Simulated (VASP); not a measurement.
**H on Ni(100): which site?**

Where does H sit on Ni(100), and how strongly does it bind?

Calculated with VASP 6.6.1; PBE, spin-polarised from a ferromagnetic start (one magnetic atom a cell); plane waves and PAW (Ni), in the first sound run; inputs show where later runs differ.

### 1. Set-up

It takes space group Fm-3m (No. 225, cubic). The conventional cell has a = 3.520 Å, b = 3.520 Å, c = 3.520 Å, α = 90.00°, β = 90.00°, γ = 90.00°. Nearest to Ni lie 12 Ni at 2.49 Å.

### 2. The bulk reference, job relaxation, k-mesh 19×19×19

The bulk crystal is relaxed first, so that the slabs are cut at this functional's lattice.

Input file INCAR:

```
SYSTEM = Ni
PREC = Accurate
ENCUT = 420
EDIFF = 1E-06
NELM = 120
ISMEAR = 1
SIGMA = 0.15
LREAL = .FALSE.
ALGO = Normal
GGA = PE
NBANDS = 12
ISPIN = 2
MAGMOM = 1
LASPH = .TRUE.
LMAXMIX = 4
LORBIT = 11
LWAVE = .FALSE.
LCHARG = .FALSE.
KPAR = 4
IBRION = 2
NSW = 30
ISIF = 3
EDIFFG = -0.01
POTIM = 0.4
```

Input file POSCAR:

```
Ni
1.0
    0.0000000000      1.7600000000      1.7600000000
    1.7600000000      0.0000000000      1.7600000000
    1.7600000000      1.7600000000      0.0000000000
Ni
1
Direct
    0.0000000000      0.0000000000      0.0000000000
```

Input file KPOINTS:

```
Automatic mesh
0
Gamma
19 19 19
0 0 0
```

The projector-augmented-wave data sets are Ni (PBE family, release 64).

Started as:

```console
$ mpirun -np 4 vasp_std
```

Log:

```text
[banner, memory and clock lines left out]
running    4 mpi-ranks, on    1 nodes
 distrk:  each k-point on    1 cores,    4 groups
 distr:  one band on    1 cores,    1 groups

 POSCAR found type information on POSCAR Ni
 POSCAR found :  1 types and       1 ions
 LDA part: xc-table for (Slater+PW92), standard interpolation
 POSCAR, INCAR and KPOINTS ok, starting setup
 FFT: planning ... GRIDC
 FFT: planning ... GRID_SOFT
 FFT: planning ... GRID
 WAVECAR not read
 entering main loop
       N       E                     dE             d eps       ncg     rms          rms(c)
DAV:   1     0.265656405815E+02    0.26566E+02   -0.39284E+03 11140   0.909E+02
DAV:   2    -0.558728394405E+01   -0.32153E+02   -0.30209E+02 11372   0.155E+02
DAV:   3    -0.648915162113E+01   -0.90187E+00   -0.89670E+00 12104   0.291E+01
DAV:   4    -0.649602507309E+01   -0.68735E-02   -0.68723E-02 12216   0.223E+00
DAV:   5    -0.649616330399E+01   -0.13823E-03   -0.13823E-03 12416   0.302E-01    0.991E+00
DAV:   6    -0.582412634193E+01    0.67204E+00   -0.14582E+01 13436   0.505E+01    0.609E+00
DAV:   7    -0.548689357339E+01    0.33723E+00   -0.25503E+00 13284   0.195E+01    0.191E+00
DAV:   8    -0.547248246903E+01    0.14411E-01   -0.15897E-02 14272   0.110E+00    0.993E-01
DAV:   9    -0.546968542348E+01    0.27970E-02   -0.23079E-03 15540   0.374E-01    0.270E-01
DAV:  10    -0.546912061875E+01    0.56480E-03   -0.67815E-04 14936   0.188E-01    0.433E-02
DAV:  11    -0.546911616485E+01    0.44539E-05   -0.68359E-05 13424   0.854E-02    0.222E-02
DAV:  12    -0.546911699040E+01   -0.82555E-06   -0.21177E-06  9672   0.123E-02
   1 F= -.54691170E+01 E0= -.54689379E+01  d E =-.546912E+01  mag=     0.6425
 curvature:   0.00 expect dE= 0.000E+00 dE for cont linesearch  0.000E+00
 trial: gam= 0.00000 g(F)=  0.133E-62 g(S)=  0.359E-03 ort = 0.000E+00 (trialstep = 0.100E+01)
 search vector abs. value=  0.359E-03
 bond charge predicted
       N       E                     dE             d eps       ncg     rms          rms(c)
DAV:   1    -0.547688278688E+01   -0.77666E-02   -0.10224E-01 13316   0.447E+00    0.756E-01
DAV:   2    -0.547184052568E+01    0.50423E-02   -0.10835E-01 13428   0.403E+00    0.442E-01
DAV:   3    -0.546929763448E+01    0.25429E-02   -0.17157E-02 13292   0.167E+00    0.118E-01
DAV:   4    -0.546916457355E+01    0.13306E-03   -0.10134E-04 12056   0.764E-02    0.675E-02
DAV:   5    -0.546914087790E+01    0.23696E-04   -0.42026E-05 14016   0.434E-02    0.152E-02
DAV:   6    -0.546914107585E+01   -0.19795E-06   -0.13857E-06  7648   0.896E-03
   2 F= -.54691411E+01 E0= -.54689460E+01  d E =-.240855E-04  mag=     0.6390
 trial-energy change:   -0.000024  1 .order   -0.000030   -0.000359    0.000299
 step:   0.5320(harm=  0.5459)  dis= 0.00000  next Energy=    -5.469212 (dE=-0.946E-04)
 bond charge predicted
       N       E                     dE             d eps       ncg     rms          rms(c)
DAV:   1    -0.547090241438E+01   -0.17615E-02   -0.22292E-02 13288   0.210E+00    0.353E-01
DAV:   2    -0.546979303298E+01    0.11094E-02   -0.24054E-02 13448   0.187E+00    0.205E-01
DAV:   3    -0.546923135341E+01    0.56168E-03   -0.37902E-03 13276   0.788E-01    0.564E-02
DAV:   4    -0.546920171654E+01    0.29637E-04   -0.24329E-05 12096   0.374E-02    0.318E-02
DAV:   5    -0.546919741317E+01    0.43034E-05   -0.95068E-06 13220   0.209E-02    0.727E-03
DAV:   6    -0.546919832061E+01   -0.90744E-06   -0.24711E-07  5632   0.456E-03
   3 F= -.54691983E+01 E0= -.54690125E+01  d E =-.813302E-04  mag=     0.6410
 curvature:  -0.27 expect dE=-0.179E-06 dE for cont linesearch -0.179E-06
 trial: gam=-0.04095 g(F)=  0.844E-63 g(S)=  0.657E-06 ort = 0.154E-04 (trialstep = 0.906E+00)
 search vector abs. value=  0.130E-08
 reached required accuracy - stopping structural energy minimisation
```

It took 27 s on 4 MPI ranks of Intel Xeon Platinum 8259CL at 2.50GHz (Skylake/Cascade Lake), shared host; peak memory 0.55 GiB.

Lines that name or quote the potential files are left out of all logs, and their timing lines are given in words.

Parts of OUTCAR (step 2):

```text
ion  position               nearest neighbor table
   1  0.000  0.000  0.000-

  LATTYP: Found a face centered cubic cell.
 ALAT       =     3.5200000000

 Subroutine GETGRP returns: Found 48 space group operations
 (whereof 48 operations were pure point group operations)

The static configuration has the point symmetry O_h .

 Found    220 irreducible k-points:

   k-points           NKPTS =    220   k-points in BZ     NKDIM =    220   number of bands    NBANDS=     12

   dimension x,y,z NGX =    18 NGY =   18 NGZ =   18
   dimension x,y,z NGXF=    36 NGYF=   36 NGZF=   36

   ENCUT  =  420.0 eV  30.87 Ry    5.56 a.u.   4.16  4.16  4.16*2*pi/ulx,y,z

   NELECT =      10.0000    total number of electrons

 k-points in reciprocal lattice and weights: Automatic mesh
   0.00000000  0.00000000  0.00000000       0.000
   0.05263158  0.00000000  0.00000000       0.001
   0.10526316  0.00000000  0.00000000       0.001
   0.15789474  0.00000000  0.00000000       0.001
   0.21052632  0.00000000  0.00000000       0.001
   0.26315789  0.00000000  0.00000000       0.001
   0.31578947  0.00000000  0.00000000       0.001
   0.36842105  0.00000000  0.00000000       0.001
   0.42105263  0.00000000  0.00000000       0.001
[...]
-0.31578947  0.47368421  0.21052632       0.003
  -0.26315789  0.47368421  0.21052632       0.003

 average (electrostatic) potential at core
       1 -81.9922

 E-fermi :   9.4078

 spin component 1
 k-point     1 :       0.0000    0.0000    0.0000
  band No.  band energies     occupation
    ...
      2       6.9463      1.00000
      3       6.9463      1.00000
      4       6.9463      1.00000
      5       8.1311      1.00000
      6       8.1311      1.00000
      7      33.1342      0.00000
      8      37.0009      0.00000
      9      37.0009      0.00000
     10      37.0009      0.00000
     11      39.9431      0.00000
    ...

 k-point     2 :       0.0526    0.0000    0.0000
  band No.  band energies     occupation
    ...
      2       6.9180      1.00000
      3       6.9705      1.00000
      4       6.9705      1.00000
      5       8.1204      1.00000
      6       8.1204      1.00000
      7      32.7999      0.00000
      8      35.5403      0.00000
      9      36.7304      0.00000
     10      36.7304      0.00000
     11      40.3376      0.00000
    ...

 k-point     3 :       0.1053    0.0000    0.0000
  band No.  band energies     occupation
    ...
      2       6.8409      1.00000
      3       7.0357      1.00000
      4       7.0357      1.00000
      5       8.0964      1.00000
      6       8.0964      1.00000
      7      31.1434      0.00000
      8      34.3452      0.00000
      9      36.1816      0.00000
     10      36.1816      0.00000
     11      41.1357      0.00000
    ...

 k-point     4 :       0.1579    0.0000    0.0000
  band No.  band energies     occupation
    ...
      2       6.7377      1.00000
      3       7.1163      1.00000
      4       7.1163      1.00000
      5       8.0833      1.00000
      6       8.0833      1.00000
      7      28.5410      0.00000
      8      33.9401      0.00000
      9      35.6215      0.00000
     10      35.6215      0.00000
     11      41.0831      0.00000
    ...

 k-point     5 :       0.2105    0.0000    0.0000
  band No.  band energies     occupation
    ...
      2       6.6477      1.00000
      3       7.1713      1.00000
      4       7.1714      1.00000
      5       8.1190      1.00000
      6       8.1190      1.00000
      7      25.8208      0.00000
      8      33.5690      0.00000
      9      35.1372      0.00000
     10      35.1372      0.00000
     11      41.2093      0.00000
    ...

 k-point     6 :       0.2632    0.0000    0.0000
  band No.  band energies     occupation
    ...
      2       6.6387      1.00000
      3       7.1702      1.00000
      4       7.1702      1.00000
      5       8.2276      1.00000
      6       8.2276      1.00000
      7      23.1796      0.00000
      8      33.1045      0.00000
      9      34.7499      0.00000
     10      34.7499      0.00000
     11      40.1458      0.00000
    ...

  Total       -0.0023823     -0.0023823     -0.0023823      0.0000000      0.0000000     -0.0000000
  in kB       -0.3512604     -0.3512604     -0.3512604      0.0000000      0.0000000     -0.0000000
  external PRESSURE =      -0.3512604 kB  Pullay stress =       0.0000000 kB

  energy-cutoff  :      420.00
  volume of cell :       10.87
      direct lattice vectors                 reciprocal lattice vectors
     0.000000000  1.757987365  1.757987365    -0.284416151  0.284416151  0.284416151
     1.757987365  0.000000000  1.757987365     0.284416151 -0.284416151  0.284416151
     1.757987365  1.757987365  0.000000000     0.284416151  0.284416151 -0.284416151

 POSITION                                       TOTAL-FORCE (eV/Angst)
 -----------------------------------------------------------------------------------
      0.00000      0.00000      0.00000         0.000000      0.000000     -0.000000
 -----------------------------------------------------------------------------------
    total drift:                               -0.000000     -0.000000     -0.000000

  FREE ENERGIE OF THE ION-ELECTRON SYSTEM (eV)
  ---------------------------------------------------
  free  energy   TOTEN  =        -5.4691983206 eV

  energy  without entropy=       -5.4686408853  energy(sigma->0) =       -5.46901251

 reached required accuracy - stopping structural energy minimisation

 total charge
# of ion       s       p       d       tot
------------------------------------------
    1        0.499   0.499   8.313   9.311

 magnetization (x)
# of ion       s       p       d       tot
------------------------------------------
    1       -0.006  -0.025   0.684   0.653

[... 6 further parts left out ...]
```

CONTCAR:

```
Ni
   1.00000000000000
     0.0000000000000000    1.7579873651334121    1.7579873651334121
     1.7579873651334121    0.0000000000000000    1.7579873651334121
     1.7579873651334121    1.7579873651334121    0.0000000000000000
  Ni
     1
Direct
     0.0000000000000000    0.0000000000000000    0.0000000000000000
```

The cell holds one magnetic atom, so no antiferromagnetic order fits into it. The run keeps the 48 symmetry operations of its start, so it cannot find a distortion of lower symmetry.

Step by step:

```csv
step,energy less that of the first step (eV),largest force (eV/Å),pressure (GPa),volume (Å³)
1,0.0000,0.0000,-0.82,10.90
2,0.0000,0.0000,0.69,10.83
3,-0.0001,0.0000,-0.04,10.87
```

```
conventional cell, symmetrised  before  after  change
                         a (Å)   3.520  3.516  -0.1 %
                         b (Å)   3.520  3.516  -0.1 %
                         c (Å)   3.520  3.516  -0.1 %
              volume (Å³/atom)   10.90  10.87  -0.3 %
```

Final coordinates:

```xyz
1
Lattice="0.0000 1.7580 1.7580 1.7580 0.0000 1.7580 1.7580 1.7580 0.0000" Properties=species:S:1:pos:R:3 pbc="T T T"
Ni    0.0000    0.0000    0.0000
```

This step gave:

| Quantity | Value |
| --- | --- |
| electronic cycles | 24 |
| electrons | 10 |
| free energy (TOTEN) | -5.469 eV |
| energy at zero smearing | -5.469 eV |
| Fermi energy | 9.408 eV |
| moment of the cell, from the last line of the log | 0.641 μB |
| metallic | yes |

Spin moment in the PAW sphere by atom:

```
atom  spin moment in the PAW sphere (μB)
 Ni1                               0.653
```

The run ended after 3 ionic steps, 0.000 eV below its first step, once forces and stress met EDIFFG = -0.01.

Energy at zero smearing: -5.46901 eV.

### 3. The bulk reference, job self-consistent run, k-mesh 23×23×23

Input file INCAR:

```
SYSTEM = Ni
PREC = Normal
ENCUT = 320
EDIFF = 1E-06
NELM = 120
ISMEAR = 1
SIGMA = 0.15
LREAL = .FALSE.
ALGO = Fast
GGA = PE
NBANDS = 12
ISPIN = 2
MAGMOM = 1
LASPH = .TRUE.
LMAXMIX = 4
LORBIT = 11
LWAVE = .FALSE.
LCHARG = .FALSE.
KPAR = 4
```

Input file POSCAR:

```
Ni
1.0
    0.0000000000      1.7579873651      1.7579873651
    1.7579873651      0.0000000000      1.7579873651
    1.7579873651      1.7579873651      0.0000000000
Ni
1
Direct
    0.0000000000      0.0000000000      0.0000000000
```

Input file KPOINTS:

```
Automatic mesh
0
Gamma
23 23 23
0 0 0
```

Started as:

```console
$ mpirun -np 4 vasp_std
```

Log:

```text
[... set-up lines as in an earlier step ...]
 entering main loop
       N       E                     dE             d eps       ncg     rms          rms(c)
DAV:   1     0.214344327143E+02    0.21434E+02   -0.33313E+03 18948   0.734E+02
DAV:   2    -0.587329894585E+01   -0.27308E+02   -0.25526E+02 18904   0.134E+02
DAV:   3    -0.648925524244E+01   -0.61596E+00   -0.61334E+00 20044   0.228E+01
DAV:   4    -0.649330598980E+01   -0.40507E-02   -0.40502E-02 20140   0.163E+00
DAV:   5    -0.649337655702E+01   -0.70567E-04   -0.70568E-04 20400   0.203E-01    0.990E+00
RMM:   6    -0.580654288343E+01    0.68683E+00   -0.25971E+00 21771   0.206E+01    0.648E+00
RMM:   7    -0.550243284730E+01    0.30411E+00   -0.37252E-01 21523   0.776E+00    0.212E+00
RMM:   8    -0.548307315949E+01    0.19360E-01   -0.63153E-03 25710   0.623E-01    0.980E-01
WARNING in EDDRMM: call to ZHEGV failed, returncode =   8  4     11
RMM:   9    -0.548112962028E+01    0.19435E-02   -0.78885E-04 24832   0.256E-01    0.227E-01
RMM:  10    -0.548061298619E+01    0.51663E-03   -0.25436E-04 23016   0.202E-01    0.502E-02
RMM:  11    -0.548060670401E+01    0.62822E-05   -0.55693E-05 25884   0.526E-02    0.294E-02
RMM:  12    -0.548060902569E+01   -0.23217E-05   -0.85099E-06 23777   0.211E-02    0.872E-03
RMM:  13    -0.548060849836E+01    0.52732E-06   -0.93221E-07 16086   0.804E-03
   1 F= -.54806085E+01 E0= -.54803998E+01  d E =-.626067E-03  mag=     0.6143
```

It took 7.8 s on 4 MPI ranks; peak memory 0.52 GiB.

From OUTCAR (step 3):

```text
  Total        0.0104826      0.0104826      0.0104826     -0.0000000     -0.0000000      0.0000000
  in kB        1.5456152      1.5456152      1.5456152     -0.0000000     -0.0000000      0.0000000
  external PRESSURE =       1.5456152 kB  Pullay stress =       0.0000000 kB

 POSITION                                       TOTAL-FORCE (eV/Angst)
 -----------------------------------------------------------------------------------
      0.00000      0.00000      0.00000         0.000000     -0.000000     -0.000000
 -----------------------------------------------------------------------------------
    total drift:                               -0.000000     -0.000000     -0.000000

  FREE ENERGIE OF THE ION-ELECTRON SYSTEM (eV)
  ---------------------------------------------------
  free  energy   TOTEN  =        -5.4806084984 eV

  energy  without entropy=       -5.4799824313  energy(sigma->0) =       -5.48039981

 magnetization (x)
# of ion       s       p       d       tot
------------------------------------------
    1       -0.007  -0.025   0.659   0.627

[... 3 further parts left out ...]
[key lines of the parts left out:]
E-fermi :   9.4086
```

Numbers from this step:

| Property | Result |
| --- | --- |
| electronic cycles | 13 |
| free energy (TOTEN) | -5.481 eV |
| energy at zero smearing | -5.480 eV |
| Fermi energy | 9.409 eV |
| moment of the cell, from the last line of the log | 0.6143 μB |

Energy at zero smearing: -5.48040 eV.

The run ends at a pressure of 0.15 GPa.

(Part 1 of 7 ends here.)

[Lines on the potential files, build, host, timing and source positions are cut from VASP's logs without a mark.]

[Logs are printed without paths, hosts, clocks, repeated set-up lines and the standing remarks that a program may print on its own settings, such as how far it seeks lower states.]

[Hosts, paths, dates, database ids (printed as entryN), source tags and the programs' standing remarks are cut or masked in the printed files.]

[Runs that stopped without an error message from VASP are left out.]

[In band tables of VASP the shares of atoms and orbitals are scaled to a sum of 1 inside the atoms' spheres.]
